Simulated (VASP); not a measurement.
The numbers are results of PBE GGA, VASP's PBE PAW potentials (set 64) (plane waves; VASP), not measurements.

The input files of a VASP run:

File KPOINTS:
```
Automatic mesh
0
Gamma
8 8 8
0 0 0
```

POSCAR:
```
YN
1
    0.0000000000     2.4400000000     2.4400000000
    2.4400000000     0.0000000000     2.4400000000
    2.4400000000     2.4400000000     0.0000000000
Y N
1 1
Direct
  0.0000000000   0.0000000000   0.0000000000
  0.5000000000   0.5000000000   0.5000000000
```

### INCAR
```
SIGMA=0.05   ! width (eV)
ISMEAR=0   ! Gaussian
GGA=PE   ! PBE
LWAVE=.FALSE.
ISIF=2   ! forces and stress, cell fixed
SYSTEM=YN
PREC=Accurate
ENCUT=520
LASPH=.TRUE.   ! aspherical one-centre terms
EDIFF=1E-6   ! SCF stop (eV)
NELM=100   ! most electronic steps
LREAL=Auto
ALGO=Normal
LCHARG=.FALSE.
LMAXMIX=4   ! l cut-off of mixed one-centre charges
```

POTCAR, in this order: Y_sv N (PBE.64 set). Program: vasp_std.

Output

**OSZICAR**
```
       N       E                     dE             d eps       ncg     rms          rms(c)
DAV:   1     0.579443747140E+02    0.57944E+02   -0.88851E+03   704   0.135E+03
DAV:   2    -0.184312004637E+02   -0.76376E+02   -0.69586E+02   888   0.260E+02
DAV:   3    -0.218010584914E+02   -0.33699E+01   -0.33470E+01   900   0.488E+01
DAV:   4    -0.219181365118E+02   -0.11708E+00   -0.11705E+00   900   0.900E+00
DAV:   5    -0.219204629079E+02   -0.23264E-02   -0.23263E-02   896   0.104E+00    0.317E+01
DAV:   6    -0.184037104229E+02    0.35168E+01   -0.17960E+01   812   0.309E+01    0.327E+01
DAV:   7    -0.182432025782E+02    0.16051E+00   -0.13180E+00   868   0.876E+00    0.242E+01
DAV:   8    -0.182349084212E+02    0.82942E-02   -0.27404E-01   848   0.497E+00    0.883E+00
DAV:   9    -0.182231574290E+02    0.11751E-01   -0.43195E-02   832   0.180E+00    0.699E-01
DAV:  10    -0.182233067603E+02   -0.14933E-03   -0.73337E-04   888   0.277E-01    0.615E-01
DAV:  11    -0.182235160860E+02   -0.20933E-03   -0.83459E-04   788   0.321E-01    0.104E-01
DAV:  12    -0.182235056056E+02    0.10480E-04   -0.79393E-05   832   0.809E-02    0.121E-01
DAV:  13    -0.182235050808E+02    0.52475E-06   -0.27260E-06   768   0.169E-02
   1 F= -.18223505E+02 E0= -.18223498E+02  d E =-.149301E-04
```

OUTCAR:
```
------------------------ aborting loop because EDIFF is reached ----------------------------------------
  FORCE on cell =-STRESS in cart. coord.  units (eV):
  Direction    XX          YY          ZZ          XY          YZ          ZX
  --------------------------------------------------------------------------------------
  Total        0.4497413      0.4497413      0.4497413      0.0000000      0.0000000      0.0000000
  in kB       24.8012686     24.8012686     24.8012686      0.0000000      0.0000000      0.0000000
  external PRESSURE =      24.8012686 kB  Pullay stress =       0.0000000 kB
  volume of cell :       29.05
      direct lattice vectors                 reciprocal lattice vectors
     0.000000000  2.440000000  2.440000000    -0.204918033  0.204918033  0.204918033
     2.440000000  0.000000000  2.440000000     0.204918033 -0.204918033  0.204918033
     2.440000000  2.440000000  0.000000000     0.204918033  0.204918033 -0.204918033
 POSITION                                       TOTAL-FORCE (eV/Angst)
 -----------------------------------------------------------------------------------
      0.00000      0.00000      0.00000         0.000000     -0.000000     -0.000000
      2.44000      2.44000      2.44000        -0.000000      0.000000      0.000000
 -----------------------------------------------------------------------------------
    total drift:                                0.000000      0.000000      0.000000
  FREE ENERGIE OF THE ION-ELECTRON SYSTEM (eV)
  ---------------------------------------------------
  free  energy   TOTEN  =       -18.2235050808 eV

  energy  without entropy=      -18.2234901508  energy(sigma->0) =      -18.22349762
```
(Selected blocks of OUTCAR.)

The compound is YN in the rock salt structure. The cell was not relaxed at this level. The run is one of a series of settings (LREAL = Auto against the base run), some of them coarse on purpose.
